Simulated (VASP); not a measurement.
Output of a VASP run:

### OSZICAR
```
       N       E                     dE             d eps       ncg     rms          rms(c)
DAV:   1     0.152827577644E+03    0.15283E+03   -0.10094E+04  2184   0.156E+03
DAV:   2    -0.136168823696E+02   -0.16644E+03   -0.16130E+03  2362   0.425E+02
DAV:   3    -0.218112984669E+02   -0.81944E+01   -0.80884E+01  2444   0.948E+01
DAV:   4    -0.219498768750E+02   -0.13858E+00   -0.13829E+00  2509   0.116E+01
DAV:   5    -0.219516345425E+02   -0.17577E-02   -0.17576E-02  2478   0.120E+00    0.259E+01
DAV:   6    -0.172590799822E+02    0.46926E+01   -0.37780E+01  2832   0.740E+01    0.101E+01
DAV:   7    -0.162267225095E+02    0.10324E+01   -0.96002E+00  2644   0.372E+01    0.767E+00
DAV:   8    -0.160619866774E+02    0.16474E+00   -0.71446E-01  2370   0.120E+01    0.160E+00
DAV:   9    -0.160598064014E+02    0.21803E-02   -0.28736E-02  2329   0.182E+00    0.563E-01
DAV:  10    -0.160560416766E+02    0.37647E-02   -0.86836E-03  2629   0.140E+00    0.280E-01
DAV:  11    -0.160556686346E+02    0.37304E-03   -0.28811E-03  2274   0.723E-01    0.125E-01
DAV:  12    -0.160556320488E+02    0.36586E-04   -0.21855E-04  2199   0.219E-01    0.345E-02
DAV:  13    -0.160556351403E+02   -0.30915E-05   -0.11030E-05  2474   0.302E-02    0.225E-03
DAV:  14    -0.160556350837E+02    0.56619E-07   -0.29350E-07  1092   0.552E-03
   1 F= -.16055635E+02 E0= -.16055972E+02  d E =0.101030E-02
```

File OUTCAR:
```
------------------------ aborting loop because EDIFF is reached ----------------------------------------
  FORCE on cell =-STRESS in cart. coord.  units (eV):
  Direction    XX          YY          ZZ          XY          YZ          ZX
  --------------------------------------------------------------------------------------
  Total       -1.5502706     -1.5502706     -1.5502706     -0.0000000     -0.0000000     -0.0000000
  in kB     -131.9400185   -131.9400185   -131.9400185     -0.0000000     -0.0000000     -0.0000000
  external PRESSURE =    -131.9400185 kB  Pullay stress =       0.0000000 kB
  volume of cell :       18.83
      direct lattice vectors                 reciprocal lattice vectors
     0.000000000  2.111400000  2.111400000    -0.236809700  0.236809700  0.236809700
     2.111400000  0.000000000  2.111400000     0.236809700 -0.236809700  0.236809700
     2.111400000  2.111400000  0.000000000     0.236809700  0.236809700 -0.236809700
  FREE ENERGIE OF THE ION-ELECTRON SYSTEM (eV)
  ---------------------------------------------------
  free  energy   TOTEN  =       -16.0556350837 eV

  energy  without entropy=      -16.0566453850  energy(sigma->0) =      -16.05597185

 total charge

# of ion       s       p       d       tot
------------------------------------------
    1        2.227   6.245   2.979  11.451
    2        1.240   2.485   0.000   3.726
--------------------------------------------------
tot          3.467   8.731   2.979  15.177
```
(Selected blocks of OUTCAR.)

**POSCAR**
```
VN
1
    0.0000000000     2.1114000000     2.1114000000
    2.1114000000     0.0000000000     2.1114000000
    2.1114000000     2.1114000000     0.0000000000
V N
1 1
Direct
  0.0000000000   0.0000000000   0.0000000000
  0.5000000000   0.5000000000   0.5000000000
```

Problem. Write an INCAR and KPOINTS that could have produced this output.

Solution. One answer among several that fit: the input of the run itself, PBE GGA + U (Dudarev), plane waves, VASP's PBE PAW potentials (set 64).

### INCAR
```
ALGO = Normal
EDIFF = 1E-6
ENCUT = 520
GGA = PE
ISIF = 2
ISMEAR = 1
LASPH = .True.
LCHARG = .False.
LDAU = .True.
LDAUJ = 0 0
LDAUL = 2 -1
LDAUPRINT = 1
LDAUTYPE = 2
LDAUU = 3.0 0
LMAXMIX = 4
LORBIT = 10
LREAL = .False.
LWAVE = .False.
NELM = 100
PREC = Accurate
SIGMA = 0.1
SYSTEM = VN
```

File KPOINTS:
```
Automatic mesh
0
gamma
13 13 13
```

POTCAR, in this order: V_sv N (PBE.64 set). Program: vasp_std.

The compound is VN in the rock salt structure, which distorts at low temperature. The cell was not relaxed at this level. The run is one of a series of settings (LDAU = .TRUE., LDAUJ = 0 0, LDAUL = 2 -1, LDAUTYPE = 2, LDAUU = 3.0 0 against the base run), some of them coarse on purpose. The run is not spin-polarised, so no magnetic state was tried. VASP warned that the highest band is occupied, so more bands are needed.
